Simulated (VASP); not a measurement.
Computed with PBEsol GGA, VASP's PBE PAW potentials (set 64) (plane waves; VASP).

VASP ran on this input.

**KPOINTS**
```
Automatic
0
gamma
  6 6 6
0 0 0
```

INCAR:
```
! general
SYSTEM =KMgF3
PREC   =Accurate
ENCUT  =620
LREAL  =.FALSE.
LASPH  =.TRUE.

! electronic loop
EDIFF  =1E-6
NELM   =100
ALGO   =Normal

! smearing
ISMEAR =0
SIGMA  =0.05

! functional
GGA    =PS

! ions
IBRION =2
NSW    =40
ISIF   =3
EDIFFG =-0.02
PSTRESS=200

! output
LWAVE  =.FALSE.
LCHARG =.FALSE.
```

POSCAR:
```
KMgF3
1
    3.7528825871    -0.0000000000    -0.0000000000
    0.0000000000     3.7528825871    -0.0000000000
    0.0000000000     0.0000000000     3.7528825871
K Mg F
1 1 3
Direct
  0.0000000000   0.0000000000   0.0000000000
  0.5000000000   0.5000000000   0.5000000000
  0.5000000000   0.0000000000   0.5000000000
  0.0000000000   0.5000000000   0.5000000000
  0.5000000000   0.5000000000   0.0000000000
```

POTCAR, in this order: K_sv Mg F (PBE.64 set). Program: vasp_std.

Q: Estimate the energy per atom (σ→0) and band gap (on the k-mesh).

A: 
* **energy per atom (σ→0)**: -4.939 eV/atom
* **band gap (on the k-mesh)**: 8.62 eV

File OSZICAR (with PSTRESS set, F and E0 in the last line include the PV term, so they are enthalpies; the DAV lines give the energy without it):
```
...
DAV:   7    -0.247034554391E+02    0.21037E-01   -0.35366E-01  1084   0.422E+00    0.316E+00
DAV:   8    -0.246945969521E+02    0.88585E-02   -0.76319E-02   940   0.295E+00    0.373E-01
DAV:   9    -0.246927821271E+02    0.18148E-02   -0.22345E-02   984   0.117E+00    0.120E-01
DAV:  10    -0.246929271254E+02   -0.14500E-03   -0.17946E-03  1084   0.355E-01    0.791E-02
DAV:  11    -0.246929329697E+02   -0.58443E-05   -0.59292E-05   996   0.668E-02    0.267E-02
DAV:  12    -0.246929296537E+02    0.33159E-05   -0.46628E-05   956   0.577E-02    0.389E-03
DAV:  13    -0.246929298397E+02   -0.18601E-06   -0.22771E-06   748   0.139E-02
   1 F= -.18094899E+02 E0= -.18094899E+02  d E =-.180949E+02
```

The compound is KMgF3 in the cubic perovskite structure. It was relaxed first under an external pressure of 20 GPa.
